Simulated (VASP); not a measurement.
# SiC (6h): computed properties

Method: r2SCAN meta-GGA, VASP's PBE PAW potentials (set 64) (plane waves; VASP).

```json
{
 "space_group": "P6_3mc (186)",
 "cell": "a = 3.078 Å, b = 3.078 Å, c = 15.101 Å, α = 90.00°, β = 90.00°, γ = 120.00°",
 "volume_per_atom": "10.32 Å³/atom",
 "band gap (over mesh and band path)": "2.40 eV",
 "smallest direct gap (over mesh and band path)": "3.56 eV",
 "band_edge_character": "indirect, Γ to L-M at 0.60",
 "density": "3.22 g/cm³",
 "mean ε∞ (independent particles)": "6.57"
}
```

```
CSi
1.0
    1.53886    -2.66539     0.00000
    1.53886     2.66539     0.00000
    0.00000     0.00000    15.10061
Si C
6 6
Direct
  0.00000   0.00000   0.99986
  0.00000   0.00000   0.49986
  0.66667   0.33333   0.83311
  0.33333   0.66667   0.33311
  0.66667   0.33333   0.16658
  0.33333   0.66667   0.66658
  0.00000   0.00000   0.87449
  0.00000   0.00000   0.37449
  0.66667   0.33333   0.70805
  0.33333   0.66667   0.20805
  0.66667   0.33333   0.04160
  0.33333   0.66667   0.54160
```

The path is coarsely sampled, so an indirect gap can come out somewhat too large.

The compound is SiC in the 6h structure. It was relaxed first. Symmetry was kept, so distortions that lower it aren't found.
